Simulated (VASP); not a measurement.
Method: PBEsol GGA, VASP's PBE PAW potentials (set 64) (plane waves; VASP).

Input for VASP

### INCAR
```
ALGO  =  All
EDIFF  =  1E-6
ENCUT  =  520
GGA  =  PS
ISMEAR  =  0
ISPIN  =  2
ISYM  =  0
LASPH  =  T
LCHARG  =  F
LMAXMIX  =  4
LORBIT  =  10
LREAL  =  F
LWAVE  =  F
MAGMOM  =  1
NELM  =  200
NUPDOWN  =  1
PREC  =  Normal
SIGMA  =  0.01
SYSTEM  =  Cs atom
```

**POSCAR**
```
Cs atom
1
   12.0000000000     0.0000000000     0.0000000000
    0.0000000000    12.5000000000     0.0000000000
    0.0000000000     0.0000000000    13.0000000000
Cs
1
Direct
  0.0000000000   0.0000000000   0.0000000000
```

KPOINTS:
```
kpoints
0
gamma
 1 1 1
0 0 0
```

POTCAR, in this order: Cs_sv (PBE.64 set). Program: vasp_gam. Read from the step before: WAVECAR.

Output

File OSZICAR:
```
       N       E                     dE             d eps       ncg     rms           ort
SDA:   1    -0.178570617540E+00   -0.17857E+00    0.00000E+00     9   0.311E-02   0.000E+00
CGA:   2    -0.179644045823E+00   -0.10734E-02   -0.10792E-02     9   0.169E-02  -0.391E-04
CGA:   3    -0.180038515702E+00   -0.39447E-03   -0.39440E-03     9   0.475E-03   0.340E-05
CGA:   4    -0.180154930203E+00   -0.11641E-03   -0.11633E-03     9   0.186E-03   0.278E-05
CGA:   5    -0.180214553554E+00   -0.59623E-04   -0.59802E-04     9   0.876E-04  -0.214E-05
CGA:   6    -0.180239527350E+00   -0.24974E-04   -0.24994E-04     9   0.265E-04  -0.614E-06
CGA:   7    -0.180246009655E+00   -0.64823E-05   -0.64720E-05     9   0.463E-05   0.974E-06
CGA:   8    -0.180247215300E+00   -0.12056E-05   -0.11973E-05     9   0.110E-05   0.640E-06
CGA:   9    -0.180247549433E+00   -0.33413E-06   -0.32750E-06     9   0.346E-06   0.267E-06
   1 F= -.18024755E+00 E0= -.18024755E+00  d E =-.760672E-35  mag=     1.0000
```

File OUTCAR:
```
------------------------ aborting loop because EDIFF is reached ----------------------------------------
  FORCE on cell =-STRESS in cart. coord.  units (eV):
  Direction    XX          YY          ZZ          XY          YZ          ZX
  --------------------------------------------------------------------------------------
  Total       -0.0968929     -0.0720885     -0.0522118     -0.0000056     -0.0000000      0.0000010
  in kB       -0.0796101     -0.0592301     -0.0428988     -0.0000046     -0.0000000      0.0000008
  external PRESSURE =      -0.0605796 kB  Pullay stress =       0.0000000 kB
  volume of cell :     1950.00
      direct lattice vectors                 reciprocal lattice vectors
    12.000000000  0.000000000  0.000000000     0.083333333  0.000000000  0.000000000
     0.000000000 12.500000000  0.000000000     0.000000000  0.080000000  0.000000000
     0.000000000  0.000000000 13.000000000     0.000000000  0.000000000  0.076923077
 POSITION                                       TOTAL-FORCE (eV/Angst)
 -----------------------------------------------------------------------------------
      0.00000      0.00000      0.00000         0.000001     -0.000001      0.000004
 -----------------------------------------------------------------------------------
    total drift:                                0.000001     -0.000001      0.000004
  FREE ENERGIE OF THE ION-ELECTRON SYSTEM (eV)
  ---------------------------------------------------
  free  energy   TOTEN  =        -0.1802475494 eV

  energy  without entropy=       -0.1802475494  energy(sigma->0) =       -0.18024755

 total charge

# of ion       s       p       d       tot
------------------------------------------
    1        1.871   4.669   0.000   6.540

 magnetization (x)

# of ion       s       p       d       tot
------------------------------------------
    1        0.036  -0.017   0.000   0.019
```
(Selected blocks of OUTCAR.)

The atom is in its 6s¹ ground state, with one unpaired electron.

The cell is a free atom in a box.
